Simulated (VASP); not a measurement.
# LiLaO2 (R-3m) in VASP: a series of runs

Aim: see how the results for LiLaO2 move with the level of theory and the settings. Levels: PBE, PBE+D3(BJ). Tasks: single point.

All numbers are computed with VASP 6.6.1; they aren't measurements. Logs are shortened: lines on timing, memory, paths and dates and some standing lists are left out, and cuts for length are marked.

**1. The crystal as given**

The structure is trigonal, space group R-3m (No. 166). Conventional cell: a = 3.277 Å, b = 3.277 Å, c = 16.569 Å, α = 90.00°, β = 90.00°, γ = 120.00°. Li (site symmetry -3m) has 6 O at 2.44 Å as nearest neighbours. Around La (site symmetry -3m) lie 6 O at 2.25 Å. O (site symmetry 3m) is surrounded by 3 La at 2.25 Å and 3 Li at 2.44 Å.

The cell was built by a generator and needn't be a form met in nature.

**2. Single point, PBE**

Input file INCAR:

```
PREC = Accurate ; ENCUT = 520
EDIFF = 1E-6 ; ISMEAR = 0
SIGMA = 0.1703 ; LREAL = F
LASPH = T ; NELM = 100
ALGO = Normal ; ISIF = 2
LWAVE = F ; LCHARG = F
GGA = PE ; NBANDS = 21
```

Input file KPOINTS:

```
Automatic mesh
0
Gamma
  6 6 6
```

Input file POSCAR:

```
LiLaO2
1.0
    3.2766890000      0.0000000000      0.0000000000
   -1.6383450000      2.8377010000      0.0000000000
   -1.6383450000      0.9459000000      5.5231430000
Li La O
1 1 2
Direct
    0.0000000000      0.0000000000      0.0000000000
    0.5000000000      0.5000000000      0.5000000000
    0.2400000000      0.7600000000      0.7200000000
    0.7600000000      0.2400000000      0.2800000000
```

Potentials or basis: VASP PAW PBE potentials, release 64 (Li_sv, La, O).

On the command line:

```
cat potpaw_PBE.64/Li_sv/POTCAR potpaw_PBE.64/La/POTCAR potpaw_PBE.64/O/POTCAR > POTCAR
mpirun -np 1 vasp_std > vasp.out
```

OUTCAR:

```text
PREC = Accurate
   ENCUT = 520
   EDIFF = 1E-6
   ISMEAR = 0
   LREAL = F
   LASPH = T
   NELM = 100
   ISIF = 2
   GGA = PE

 ion  position               nearest neighbor table
   1  0.000  0.000  0.000-
   2  0.500  0.500  0.500-   3 2.25   4 2.25   4 2.25   3 2.25   3 2.25   4 2.25
   3  0.240  0.760  0.720-   2 2.25   2 2.25   2 2.25
   4  0.760  0.240  0.280-   2 2.25   2 2.25   2 2.25

  LATTYP: Found a trigonal (rhomboedric) cell.
 ALAT       =     5.8381512268
 COS(alpha) =     0.8424962346

  Lattice vectors:

 A1 = (  -1.6383450000,   0.9459000000,   5.5231430000)
 A2 = (   0.0000000000,  -1.8918010000,   5.5231430000)
 A3 = (   1.6383440000,   0.9459000000,   5.5231430000)

Analysis of symmetry for initial positions (statically):
=====================================================================
 Subroutine PRICEL returns:
 Original cell was already a primitive cell.

 Routine SETGRP: Setting up the symmetry group for a
 trigonal (rhombohedral) supercell.

 Subroutine GETGRP returns: Found 12 space group operations
 (whereof 12 operations were pure point group operations)
 out of a pool of 12 trial point group operations.

The static configuration has the point symmetry D_3d.

Analysis of symmetry for dynamics (positions and initial velocities):
=====================================================================
 Subroutine PRICEL returns:
 Original cell was already a primitive cell.

 Routine SETGRP: Setting up the symmetry group for a
 trigonal (rhombohedral) supercell.

 Subroutine GETGRP returns: Found 12 space group operations
 (whereof 12 operations were pure point group operations)
 out of a pool of 12 trial point group operations.

The dynamic configuration has the point symmetry D_3d.

 Subroutine INISYM returns: Found 12 space group operations
 (whereof 12 operations are pure point group operations),
 and found     1 'primitive' translations

----------------------------------------------------------------------------------------

                                     Primitive cell

  volume of cell :      51.3556

  direct lattice vectors                    reciprocal lattice vectors
     3.276689000  0.000000000  0.000000000     0.305186119  0.176199026  0.060352139
    -1.638345000  2.837701000  0.000000000     0.000000000  0.352397945 -0.060352089
    -1.638345000  0.945900000  5.523143000     0.000000000  0.000000000  0.181056330

  length of vectors
     3.276689000  3.276693654  5.838151227     0.357529083  0.357528581  0.181056330

  position of ions in fractional coordinates (direct lattice)
     0.000000000  0.000000000  0.000000000
     0.500000000  0.500000000  0.500000000
     0.240000000  0.760000000  0.720000000
     0.760000000  0.240000000  0.280000000

  ion indices of the primitive-cell ions
   primitive index   ion index
                 1           1
                 2           2
                 3           3
                 4           4

----------------------------------------------------------------------------------------

 KPOINTS: Automatic mesh

Automatic generation of k-mesh.
 Grid dimensions read from file:
 generate k-points for:    6    6    6

 Generating k-lattice:

  Cartesian coordinates                     Fractional coordinates (reciprocal lattice)
     0.050864353  0.029366504  0.010058690     0.166666667  0.000000000  0.000000000
     0.000000000  0.058732991 -0.010058681     0.000000000  0.166666667  0.000000000
     0.000000000  0.000000000  0.030176055     0.000000000  0.000000000  0.166666667

  Length of vectors
     0.059588180  0.059588097  0.030176055

  Shift w.r.t. Gamma in fractional coordinates (k-lattice)
     0.000000000  0.000000000  0.000000000

 Subroutine IBZKPT returns following result:
 ===========================================

 Found     32 irreducible k-points:

 Following reciprocal coordinates:
            Coordinates               Weight
  0.000000  0.000000  0.000000      1.000000
  0.166667  0.000000  0.000000      6.000000
  0.333333 -0.000000  0.000000      6.000000
  0.500000 -0.000000 -0.000000      3.000000
  0.166667  0.166667  0.000000      6.000000
  0.333333  0.166667 -0.000000     12.000000
[... 16 lines left out ...]
  0.500000  0.500000  0.166667      6.000000
  0.166667 -0.333333  0.166667     12.000000
 [... further k-points ...]
   k-points           NKPTS =     32   k-points in BZ     NKDIM =     32   number of bands    NBANDS=     21
   number of dos      NEDOS =    301   number of ions     NIONS =      4
   total plane-waves  NPLWV =  27648
   dimension x,y,z NGX =    24 NGY =   24 NGZ =   48
   dimension x,y,z NGXF=    48 NGYF=   48 NGZF=   96
   ions per type =               1   1   2
   NGX,Y,Z   is equivalent  to a cutoff of  12.18, 12.18, 13.67 a.u.
   NGXF,Y,Z  is equivalent  to a cutoff of  24.35, 24.35, 27.34 a.u.
 SYSTEM =  unknown system
   PREC   = accura    normal or accurate (medium, high low for compatibility)
   ISTART =      0    job   : 0-new  1-cont  2-samecut
   ICHARG =      2    charge: 1-file 2-atom 10-const
   ISPIN  =      1    spin polarized calculation?
   LNONCOLLINEAR =      F non collinear calculations
   LSORBIT =      F    spin-orbit coupling
   LASPH  =      T    aspherical Exc in radial PAW
   ENCUT  =  520.0 eV  38.22 Ry    6.18 a.u.   6.09  6.09 10.86*2*pi/ulx,y,z
   NELM   =    100;   NELMIN=  2; NELMDL= -5     # of ELM steps
   EDIFF  = 0.1E-05   stopping-criterion for ELM
   LREAL  =      F    real-space projection
   EDIFFG = 0.1E-04   stopping-criterion for IOM
   NSW    =      0    number of steps for IOM
   IBRION =     -1    ionic relax: 0-MD 1-quasi-New 2-CG
   NFREE  =      0    steps in history (QN), initial steepest desc. (CG)
   ISIF   =      2    stress and relaxation
   ISYM   =      2    0-nonsym 1-usesym 2-fastsym
   POTIM  = 0.5000    time-step for ionic-motion
   TEBEG  =    0.0;   TEEND  =   0.0 temperature during run
   PSTRESS=    0.0 pullay stress
   NELECT =      26.0000    total number of electrons
   NUPDOWN=      -1.0000    fix difference up-down
   EMIN   =  10.00;   EMAX   =-10.00  energy-range for DOS
   EFERMI =   0.00;   METHOD = LEGACY
   ISMEAR =     0;   SIGMA  =   0.17  broadening in eV -4-tet -1-fermi 0-gaus
   EFERMI_NEDOS =   21; number of points for ismear=-14 and -15
   IALGO  =     38    algorithm
   IMIX   =      4    mixing-type and parameters
     AMIX     =   0.40;   BMIX     =  1.00
     AMIX_MAG =   1.60;   BMIX_MAG =  1.00
  volume/ion in A,a.u.               =      12.84        86.64
  Fermi-wavevector in a.u.,A,eV,Ry     =   1.304778  2.465673 23.163173  1.702445
  Thomas-Fermi vector in A             =   2.435691
   LORBIT       =      0    0 simple, 1 ext, 2 COOP (PROOUT), +10 PAW based schemes
   GGA     = PE    functional components
   LHFCALC =     F    Hartree Fock is set to
   AEXX    =    0.0000 exact exchange contribution
   IVDW    =     0    specifies the selected vdW correction
   LEPSILON=     F    determine dielectric tensor
   LRPA    =     F    only Hartree local field effects (RPA)
 non-spin polarized calculation
 Gauss-broadening in eV      SIGMA  =   0.17
  energy-cutoff  :      520.00
  volume of cell :       51.36
 maximum number of plane-waves:      1402
   NGX = 13   NGY = 13   NGZ = 21

 number of electron      25.9999994 magnetization

 Free energy of the ion-electron system (eV)
  ---------------------------------------------------
  ext. energy  EPLUGINS =         0.00000000
  ---------------------------------------------------
  free energy    TOTEN  =       -25.76934931 eV

  energy without entropy =      -25.76934931  energy(sigma->0) =      -25.76934931

 E-fermi :   6.7599     XC(G=0): -10.3277

 val. band max:        5.9028906822   @ k =   0.5000  -0.0000  -0.0000
 cond. band min:       9.4124495479   @ k =   0.5000   0.5000  -0.0000
 fundamental gap:      3.5095588658
 Fermi energy:         6.7599000594

 k-point     1 :       0.0000    0.0000    0.0000
  band No.  band energies     occupation
      1     -39.2334      2.00000
      2     -24.0659      2.00000
      3     -12.6083      2.00000
      4     -10.1653      2.00000
      5      -6.2618      2.00000
      6      -6.2618      2.00000
[... 13 lines left out ...]
     20      12.5049      0.00000
     21      12.8376      0.00000

 k-point     2 :       0.1667    0.0000    0.0000
  band No.  band energies     occupation
      1     -39.2321      2.00000
      2     -23.8721      2.00000
      3     -12.3695      2.00000
      4     -10.9292      2.00000
      5      -6.5437      2.00000
      6      -6.3543      2.00000
[... 13 lines left out ...]
     20      12.4804      0.00000
     21      12.8932      0.00000

 k-point     3 :       0.3333   -0.0000    0.0000
  band No.  band energies     occupation
      1     -39.2294      2.00000
      2     -23.4401      2.00000
      3     -12.5713      2.00000
      4     -11.4847      2.00000
      5      -7.2643      2.00000
      6      -7.0409      2.00000
[... 13 lines left out ...]
     20      12.4493      0.00000
     21      12.8482      0.00000

 k-point     4 :       0.5000   -0.0000   -0.0000
  band No.  band energies     occupation
      1     -39.2281      2.00000
      2     -23.1957      2.00000
      3     -13.2025      2.00000
      4     -11.0400      2.00000
      5      -7.9814      2.00000
      6      -7.2639      2.00000
[... 13 lines left out ...]
     20      12.4108      0.00000
     21      12.7661      0.00000

 k-point     5 :       0.1667    0.1667    0.0000
  band No.  band energies     occupation
      1     -39.2301      2.00000
      2     -23.5554      2.00000
      3     -12.0043      2.00000
      4     -11.9147      2.00000
      5      -7.3566      2.00000
      6      -6.2571      2.00000
[... 13 lines left out ...]
     20      12.4341      0.00000
     21      12.6870      0.00000
[... 382 lines left out ...]
     20      12.6449      0.00000
     21      12.9704      0.00000

 k-point    22 :       0.3333    0.5000    0.1667
  band No.  band energies     occupation
      1     -39.2281      2.00000
      2     -23.1995      2.00000
      3     -12.8449      2.00000
      4     -11.6186      2.00000
      5      -7.8447      2.00000
      6      -6.8768      2.00000
[... 13 lines left out ...]
     20      12.6816      0.00000
     21      13.1672      0.00000

 k-point    23 :       0.5000    0.5000    0.1667
  band No.  band energies     occupation
      1     -39.2281      2.00000
      2     -23.1953      2.00000
      3     -13.2145      2.00000
      4     -11.0172      2.00000
      5      -8.0097      2.00000
      6      -7.2663      2.00000
[... 13 lines left out ...]
     20      12.8324      0.00000
     21      12.9923      0.00000

 k-point    24 :       0.1667   -0.3333    0.1667
  band No.  band energies     occupation
      1     -39.2301      2.00000
      2     -23.5550      2.00000
      3     -12.0461      2.00000
      4     -11.8944      2.00000
      5      -7.3551      2.00000
      6      -6.2021      2.00000
[... 13 lines left out ...]
     20      12.5943      0.00000
     21      12.8762      0.00000

 [... further k-points ...]
[... 5 lines left out ...]
  --------------------------------------------------------------------------------------
  -------------------------------------------------------------------------------------
  Total       14.7815327     14.7815857      5.3947444     -0.0000026     -0.0000003     -0.0000003
  in kB      461.1496762    461.1513291    168.3035627     -0.0000813     -0.0000102     -0.0000102
  external PRESSURE =     363.5348560 kB  Pullay stress =       0.0000000 kB

 VOLUME and BASIS-vectors are now :
 -----------------------------------------------------------------------------
  energy-cutoff  :      520.00
  volume of cell :       51.36
      direct lattice vectors                 reciprocal lattice vectors
     3.276689000  0.000000000  0.000000000     0.305186119  0.176199026  0.060352139
    -1.638345000  2.837701000  0.000000000     0.000000000  0.352397945 -0.060352089
    -1.638345000  0.945900000  5.523143000     0.000000000  0.000000000  0.181056330

 POSITION                                       TOTAL-FORCE (eV/Angst)
 -----------------------------------------------------------------------------------
      0.00000      0.00000      0.00000        -0.000000     -0.000000      0.000000
     -0.00000      1.89180      2.76157        -0.000000     -0.000000      0.000000
     -1.63835      2.83770      3.97666        -0.000000     -0.000000      3.312419
      1.63834      0.94590      1.54648         0.000000      0.000000     -3.312419
 -----------------------------------------------------------------------------------
    total drift:                               -0.000000     -0.000000     -0.000000

  FREE ENERGIE OF THE ION-ELECTRON SYSTEM (eV)
  ---------------------------------------------------
  free  energy   TOTEN  =       -25.7693493134 eV

  energy  without entropy=      -25.7693493134  energy(sigma->0) =      -25.76934931
```

Run time: 20 s. Hardware: 1 thread of Intel Xeon 6975P-C (Granite Rapids), shared host; peak memory 0.2 GiB.

Results:

```yaml
Free_energy: -25.7693 eV
Largest_force: 3.312 eV/Å
Band_gap_on_the_k_mesh: 3.51 eV, indirect (least direct gap 3.94 eV)
```

Forces in eV/Å, atoms in the order of the input:
```
Li   0.000  0.000  0.000
La   0.000  0.000  0.000
O    0.000  0.000  3.312
O    0.000  0.000 -3.312
```

Levels at points of the mesh, in eV from the valence-band top:
| k point | band 10 | band 11 | band 12 | band 13 | band 14 | band 15 | band 16 | band 17 |
| --- | --- | --- | --- | --- | --- | --- | --- | --- |
| (0.00, 0.00, 0.00) | -3.17 | -2.19 | -1.38 | -1.38 | 4.58 | 5.12 | 6.34 | 6.34 |
| (0.50, 0.00, 0.00) | -3.00 | -1.70 | -0.56 | 0.00 | 3.94 | 5.74 | 5.83 | 6.02 |
| (0.50, 0.50, 0.00) | -2.59 | -1.65 | -0.72 | -0.65 | 3.51 | 5.72 | 5.72 | 5.87 |
| (0.00, 0.00, 0.50) | -3.14 | -3.14 | -1.40 | -1.40 | 4.93 | 5.92 | 6.13 | 6.36 |

Caveat: the cutoff is under 1.25 times the usual one of these potentials, so pressure, stress and relaxed cells hold a basis-set (Pulay) error; the pressure on the cell as given is tens of GPa; spin-orbit coupling is left out, which moves the levels of the heavy elements; forces of over 1 eV/Å show positions far from the minimum, so gaps and moduli don't describe the material at rest.

**3. Single point, PBE+D3(BJ), collinear spin, typed start**

Input file INCAR:

```
SYSTEM = LiLaO2
PREC = Accurate
ENCUT = 520
EDIFF = 1E-7
ISMEAR = 0
SIGMA = 0.1703
LREAL = .FALSE.
LASPH = .TRUE.
NELM = 150
ALGO = Normal
ISIF = 2
LWAVE = .FALSE.
LCHARG = .FALSE.
ISPIN = 2
MAGMOM = 1 4 -4 1
LORBIT = 11
LMAXMIX = 6
GGA = PE
IVDW = 12
NBANDS = 25
```

Input file KPOINTS:

```
regular mesh
0
G
  6 6 6
  0 0 0
```

POSCAR is that of step 2.

Potentials or basis: VASP PAW PBE potentials, release 64 (Li_sv, La, O).

On the command line:

```
cat potpaw_PBE.64/Li_sv/POTCAR potpaw_PBE.64/La/POTCAR potpaw_PBE.64/O/POTCAR > POTCAR
mpirun -np 1 vasp_std > vasp.out
```

It took 50 s on 1 thread of Intel Xeon 6975P-C (Granite Rapids), shared host; peak memory 0.25 GiB.

It converged, with:

```yaml
Free_energy: -26.8296 eV
Largest_force: 3.316 eV/Å
Band_gap_on_the_k_mesh: 3.51 eV, indirect (least direct gap 3.94 eV)
Net_moment: 0.00 μB per cell
Valence_electrons_inside_the_program's_atomic_spheres: Li 2.04; La 9.18; O 5.07
Dispersion_energy_per_atom: -0.265 eV
```

Forces in eV/Å, atoms in the order of the input:
```
Li   0.000  0.000  0.000
La   0.000  0.000  0.000
O    0.000  0.000  3.316
O    0.000  0.000 -3.316
```

Levels at points of the mesh, in eV from the valence-band top:
Spin up:
| k point | band 9 | band 10 | band 11 | band 12 | band 13 | band 14 | band 15 | band 16 | band 17 | band 18 |
| --- | --- | --- | --- | --- | --- | --- | --- | --- | --- | --- |
| (0.00, 0.00, 0.00) | -3.17 | -3.17 | -2.19 | -1.38 | -1.38 | 4.58 | 5.12 | 6.34 | 6.34 | 6.36 |
| (0.50, 0.00, 0.00) | -3.31 | -3.00 | -1.70 | -0.56 | 0.00 | 3.94 | 5.74 | 5.84 | 6.02 | 6.27 |
| (0.50, 0.50, 0.00) | -2.87 | -2.59 | -1.65 | -0.72 | -0.65 | 3.51 | 5.72 | 5.72 | 5.88 | 6.35 |
| (0.00, 0.00, 0.50) | -3.17 | -3.14 | -3.14 | -1.40 | -1.40 | 4.93 | 5.92 | 6.13 | 6.36 | 6.36 |
Spin down:
```tsv
k point	band 9	band 10	band 11	band 12	band 13	band 14	band 15	band 16	band 17	band 18
(0.00, 0.00, 0.00)	-3.17	-3.17	-2.19	-1.38	-1.38	4.58	5.12	6.34	6.34	6.36
(0.50, 0.00, 0.00)	-3.31	-3.00	-1.70	-0.56	0.00	3.94	5.74	5.84	6.02	6.27
(0.50, 0.50, 0.00)	-2.87	-2.59	-1.65	-0.72	-0.65	3.51	5.72	5.72	5.88	6.35
(0.00, 0.00, 0.50)	-3.17	-3.14	-3.14	-1.40	-1.40	4.93	5.92	6.13	6.36	6.36
```

Caveat: the cutoff is under 1.25 times the usual one of these potentials, so pressure, stress and relaxed cells hold a basis-set (Pulay) error; the pressure on the cell as given is tens of GPa; spin-orbit coupling is left out, which moves the levels of the heavy elements; forces of over 1 eV/Å show positions far from the minimum, so gaps and moduli don't describe the material at rest.
